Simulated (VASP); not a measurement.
These are PBEsol GGA, VASP's PBE PAW potentials (set 64) (plane waves; VASP 6.6.1) values and carry that method's errors.

Input for VASP

File KPOINTS:
```
Automatic mesh
0
Gamma
10 10 10
0 0 0
```

### POSCAR
```
CrB
1.0
  1.4451020054  -3.8787773230   0.0000000000
  1.4451020054   3.8787773230   0.0000000000
  0.0000000000   0.0000000000   2.9017703514
Cr B
2 2
direct
  0.8549267861   0.1450732139   0.2500000000
  0.1450732139   0.8549267861   0.7500000000
  0.5655934225   0.4344065775   0.2500000000
  0.4344065775   0.5655934225   0.7500000000
```

**INCAR**
```
# general
SYSTEM  = CrB
PREC    = Accurate
ENCUT   = 520
LREAL   = .False.
LASPH   = .True.

# electronic loop
EDIFF   = 1E-6   # SCF stop (eV)
NELM    = 100   # most electronic steps
ALGO    = Normal   # blocked Davidson
LMAXMIX = 4   # l cut-off of mixed one-centre charges

# smearing
ISMEAR  = 1   # Methfessel-Paxton
SIGMA   = 0.1   # width (eV)

# functional
GGA     = PS   # PBEsol

# spin
ISPIN   = 2   # spin-polarised
MAGMOM  = ...

# ions
IBRION  = 2   # conjugate gradients
NSW     = 60   # most ionic steps
ISIF    = 3   # ions, shape and volume
EDIFFG  = -0.02   # ionic stop

# output
LWAVE   = .False.
LCHARG  = .False.
LORBIT  = 10
```

POTCAR, in this order: Cr_pv B (PBE.64 set). Program: vasp_std.

Output

### OSZICAR
```
       N       E                     dE             d eps       ncg     rms          rms(c)
DAV:   1     0.295717028616E+03    0.29572E+03   -0.16884E+04 16384   0.160E+03
DAV:   2    -0.289202276604E+02   -0.32464E+03   -0.31219E+03 16506   0.462E+02
DAV:   3    -0.435507112049E+02   -0.14630E+02   -0.14271E+02 19434   0.107E+02
DAV:   4    -0.438296775064E+02   -0.27897E+00   -0.27799E+00 18774   0.138E+01
DAV:   5    -0.438374106089E+02   -0.77331E-02   -0.77317E-02 21938   0.219E+00    0.374E+01
DAV:   6    -0.382367605398E+02    0.56007E+01   -0.72506E+01 18644   0.867E+01    0.137E+01
DAV:   7    -0.369283839023E+02    0.13084E+01   -0.12405E+01 17542   0.414E+01    0.478E+00
DAV:   8    -0.368790771148E+02    0.49307E-01   -0.50212E-01 18360   0.601E+00    0.186E+00
DAV:   9    -0.368694103377E+02    0.96668E-02   -0.59946E-02 21550   0.213E+00    0.596E-01
DAV:  10    -0.368674428185E+02    0.19675E-02   -0.83164E-03 18724   0.107E+00    0.238E-01
DAV:  11    -0.368674223574E+02    0.20461E-04   -0.79789E-04 21778   0.218E-01    0.862E-02
DAV:  12    -0.368674641375E+02   -0.41780E-04   -0.11877E-04 19344   0.106E-01    0.286E-02
DAV:  13    -0.368674675679E+02   -0.34304E-05   -0.14963E-05 20702   0.400E-02    0.129E-02
DAV:  14    -0.368674673408E+02    0.22709E-06   -0.65776E-07 12614   0.845E-03
   1 F= -.36867467E+02 E0= -.36867882E+02  d E =-.368675E+02  mag=     0.0005
       N       E                     dE             d eps       ncg     rms          rms(c)
DAV:   1    -0.368686698169E+02   -0.12022E-02   -0.30343E-01 23928   0.116E+01    0.495E-01
DAV:   2    -0.368693522400E+02   -0.68242E-03   -0.43011E-02 16824   0.222E+00    0.235E-01
DAV:   3    -0.368684672786E+02    0.88496E-03   -0.23234E-03 25428   0.404E-01    0.611E-02
DAV:   4    -0.368684535321E+02    0.13746E-04   -0.18736E-04 17528   0.179E-01    0.394E-02
DAV:   5    -0.368684459778E+02    0.75543E-05   -0.14149E-05 20666   0.462E-02    0.223E-02
DAV:   6    -0.368684442011E+02    0.17766E-05   -0.55978E-06 21544   0.254E-02    0.480E-03
DAV:   7    -0.368684441102E+02    0.90949E-07   -0.39453E-07 11272   0.799E-03
   2 F= -.36868444E+02 E0= -.36868868E+02  d E =-.976769E-03  mag=    -0.0000
       N       E                     dE             d eps       ncg     rms          rms(c)
DAV:   1    -0.368684646163E+02   -0.20415E-04   -0.55014E-03 23078   0.158E+00    0.676E-02
DAV:   2    -0.368684840653E+02   -0.19449E-04   -0.85819E-04 16776   0.311E-01    0.324E-02
DAV:   3    -0.368684676777E+02    0.16388E-04   -0.43405E-05 25046   0.592E-02    0.792E-03
DAV:   4    -0.368684673819E+02    0.29576E-06   -0.36637E-06 16772   0.244E-02
   3 F= -.36868467E+02 E0= -.36868891E+02  d E =-.100004E-02  mag=    -0.0000
       N       E                     dE             d eps       ncg     rms          rms(c)
DAV:   1    -0.368684668480E+02    0.82966E-06   -0.88784E-05 23290   0.201E-01    0.914E-03
DAV:   2    -0.368684669958E+02   -0.14776E-06   -0.13527E-05 17280   0.384E-02    0.480E-03
DAV:   3    -0.368684666344E+02    0.36139E-06   -0.67463E-07  9998   0.769E-03
   4 F= -.36868467E+02 E0= -.36868890E+02  d E =-.999294E-03  mag=     0.0000
       N       E                     dE             d eps       ncg     rms          rms(c)
DAV:   1    -0.368685710807E+02   -0.10408E-03   -0.39806E-03 16392   0.631E-01    0.773E-02
DAV:   2    -0.368685220314E+02    0.49049E-04   -0.45915E-04 18534   0.275E-01    0.403E-02
DAV:   3    -0.368685031265E+02    0.18905E-04   -0.60028E-05 18444   0.971E-02    0.141E-02
DAV:   4    -0.368685001384E+02    0.29881E-05   -0.88815E-06 22804   0.232E-02    0.379E-03
DAV:   5    -0.368685000811E+02    0.57327E-07   -0.50709E-07  8970   0.899E-03
   5 F= -.36868500E+02 E0= -.36868928E+02  d E =-.334467E-04  mag=    -0.0000
```

**OUTCAR**
```
------------------------ aborting loop because EDIFF is reached ----------------------------------------
  FORCE on cell =-STRESS in cart. coord.  units (eV):
  Direction    XX          YY          ZZ          XY          YZ          ZX
  --------------------------------------------------------------------------------------
  Total        0.0062736      0.0185616      0.0202311      0.0000000      0.0000000      0.0000000
  in kB        0.3090564      0.9143936      0.9966379      0.0000000      0.0000000      0.0000000
  external PRESSURE =       0.7400293 kB  Pullay stress =       0.0000000 kB
  volume of cell :       32.52
      direct lattice vectors                 reciprocal lattice vectors
     1.445655850 -3.887386960  0.000000000     0.345863782 -0.128621103 -0.000000000
     1.445655850  3.887386960  0.000000000     0.345863782  0.128621103  0.000000000
     0.000000000 -0.000000000  2.893609821     0.000000000  0.000000000  0.345589095
 POSITION                                       TOTAL-FORCE (eV/Angst)
 -----------------------------------------------------------------------------------
      1.44566     -2.75617      0.72340         0.000000      0.008573     -0.000000
      1.44566      2.75617      2.17021         0.000000     -0.008573      0.000000
      1.44566     -0.50730      0.72340         0.000000      0.001259      0.000000
      1.44566      0.50730      2.17021         0.000000     -0.001259      0.000000
 -----------------------------------------------------------------------------------
    total drift:                                0.000000      0.000000     -0.000000
  FREE ENERGIE OF THE ION-ELECTRON SYSTEM (eV)
  ---------------------------------------------------
  free  energy   TOTEN  =       -36.8685000811 eV

  energy  without entropy=      -36.8697827552  energy(sigma->0) =      -36.86892764

 total charge

# of ion       s       p       d       tot
------------------------------------------
    1        0.358   6.467   4.391  11.216
    2        0.358   6.467   4.391  11.216
    3        0.707   1.306   0.000   2.013
    4        0.707   1.306   0.000   2.013
--------------------------------------------------
tot          2.130  15.547   8.782  26.459

 magnetization (x)

# of ion       s       p       d       tot
------------------------------------------
    1        0.000   0.000  -0.000   0.000
    2        0.000   0.000  -0.000   0.000
    3       -0.000   0.000   0.000   0.000
    4       -0.000   0.000   0.000   0.000
--------------------------------------------------
tot          0.000   0.000  -0.000   0.000

 reached required accuracy - stopping structural energy minimisation
```
(Selected blocks of OUTCAR.)

### CONTCAR
```
CrB
   1.00000000000000
     1.4456558497729446   -3.8873869600447684    0.0000000000000000
     1.4456558497729446    3.8873869600447684    0.0000000000000000
     0.0000000000000000   -0.0000000000000000    2.8936098211409402
  Cr              B
     2     2
Direct
     0.8545009925440646    0.1454990074559354    0.2500000000000000
     0.1454990074559354    0.8545009925440646    0.7500000000000000
     0.5652497613776439    0.4347502386223561    0.2500000000000000
     0.4347502386223561    0.5652497613776439    0.7500000000000000
```

The run started spin-polarised and ended non-magnetic, with zero moment on every site; other spin orders were not tried in this run.

The compound is CrB in the sg63 structure. This run relaxes it. Symmetry was kept, so distortions that lower it aren't found. The start is the result of an earlier pass.
